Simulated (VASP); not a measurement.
Data:

```xyz
3
Lattice="0.0000 3.1270 3.1270 3.1270 0.0000 3.1270 3.1270 3.1270 0.0000" Properties=species:S:1:pos:R:3 pbc="T T T"
Ba     0.0000     0.0000     0.0000
F      1.5635     1.5635     1.5635
F      4.6905     4.6905     4.6905
```

Computed with PBE GGA with D3 dispersion (zero damping), VASP's PBE PAW potentials (set 64) (plane waves; VASP). Numerical set-up: 520 eV cut-off, 7×7×7 Γ-centred mesh, tetrahedra with Blöchl corrections, potentials Ba_sv F.

Unless said otherwise, spin-orbit coupling is left out, though it shifts the bands of the heavy elements here.

Task: Tabulate the total density of states (states/eV per cell) against energy (eV; zero at the valence-band maximum or, without a gap, the Fermi level).

Result: 
```json
[
 {"E (eV)": "-9.97", "DOS (states/eV)": "0.00"},
 {"E (eV)": "-9.61", "DOS (states/eV)": "0.00"},
 {"E (eV)": "-9.25", "DOS (states/eV)": "0.00"},
 {"E (eV)": "-9.01", "DOS (states/eV)": "0.00"},
 {"E (eV)": "-8.65", "DOS (states/eV)": "0.00"},
 {"E (eV)": "-8.29", "DOS (states/eV)": "13.8"},
 {"E (eV)": "-7.93", "DOS (states/eV)": "2.31"},
 {"E (eV)": "-7.57", "DOS (states/eV)": "0.00"},
 {"E (eV)": "-7.21", "DOS (states/eV)": "0.00"},
 {"E (eV)": "-6.97", "DOS (states/eV)": "0.00"},
 {"E (eV)": "-6.61", "DOS (states/eV)": "0.00"},
 {"E (eV)": "-6.25", "DOS (states/eV)": "0.00"},
 {"E (eV)": "-5.89", "DOS (states/eV)": "0.00"},
 {"E (eV)": "-5.53", "DOS (states/eV)": "0.00"},
 {"E (eV)": "-5.29", "DOS (states/eV)": "0.00"},
 {"E (eV)": "-4.93", "DOS (states/eV)": "0.00"},
 {"E (eV)": "-4.57", "DOS (states/eV)": "0.00"},
 {"E (eV)": "-4.21", "DOS (states/eV)": "0.00"},
 {"E (eV)": "-3.85", "DOS (states/eV)": "0.00"},
 {"E (eV)": "-3.61", "DOS (states/eV)": "0.00"},
 {"E (eV)": "-3.25", "DOS (states/eV)": "0.00"},
 {"E (eV)": "-2.89", "DOS (states/eV)": "0.00"},
 {"E (eV)": "-2.53", "DOS (states/eV)": "0.00"},
 {"E (eV)": "-2.17", "DOS (states/eV)": "0.00"},
 {"E (eV)": "-1.81", "DOS (states/eV)": "0.00"},
 {"E (eV)": "-1.57", "DOS (states/eV)": "0.00"},
 {"E (eV)": "-1.21", "DOS (states/eV)": "4.15"},
 {"E (eV)": "-0.85", "DOS (states/eV)": "6.03"},
 {"E (eV)": "-0.49", "DOS (states/eV)": "6.90"},
 {"E (eV)": "-0.13", "DOS (states/eV)": "17.8"},
 {"E (eV)": "0.11", "DOS (states/eV)": "0.00"},
 {"E (eV)": "0.47", "DOS (states/eV)": "0.00"},
 {"E (eV)": "0.83", "DOS (states/eV)": "0.00"},
 {"E (eV)": "1.19", "DOS (states/eV)": "0.00"},
 {"E (eV)": "1.55", "DOS (states/eV)": "0.00"},
 {"E (eV)": "1.79", "DOS (states/eV)": "0.00"},
 {"E (eV)": "2.15", "DOS (states/eV)": "0.00"},
 {"E (eV)": "2.51", "DOS (states/eV)": "0.00"},
 {"E (eV)": "2.87", "DOS (states/eV)": "0.00"},
 {"E (eV)": "3.23", "DOS (states/eV)": "0.00"},
 {"E (eV)": "3.59", "DOS (states/eV)": "0.00"},
 {"E (eV)": "3.83", "DOS (states/eV)": "0.00"},
 {"E (eV)": "4.19", "DOS (states/eV)": "0.00"},
 {"E (eV)": "4.55", "DOS (states/eV)": "0.00"},
 {"E (eV)": "4.91", "DOS (states/eV)": "0.00"},
 {"E (eV)": "5.27", "DOS (states/eV)": "0.00"},
 {"E (eV)": "5.51", "DOS (states/eV)": "0.00"},
 {"E (eV)": "5.87", "DOS (states/eV)": "0.00"},
 {"E (eV)": "6.23", "DOS (states/eV)": "0.00"},
 {"E (eV)": "6.59", "DOS (states/eV)": "0.00"},
 {"E (eV)": "6.95", "DOS (states/eV)": "0.05"},
 {"E (eV)": "7.19", "DOS (states/eV)": "0.15"},
 {"E (eV)": "7.55", "DOS (states/eV)": "2.11"},
 {"E (eV)": "7.91", "DOS (states/eV)": "2.26"},
 {"E (eV)": "8.27", "DOS (states/eV)": "0.82"},
 {"E (eV)": "8.63", "DOS (states/eV)": "0.15"},
 {"E (eV)": "8.99", "DOS (states/eV)": "2.37"},
 {"E (eV)": "9.23", "DOS (states/eV)": "6.08"},
 {"E (eV)": "9.59", "DOS (states/eV)": "2.78"},
 {"E (eV)": "9.95", "DOS (states/eV)": "1.97"}
]
```
Within 2 eV below the valence-band maximum the largest weight inside VASP's projection spheres is F p.

The compound is BaF2 in the fluorite structure. It was relaxed first.
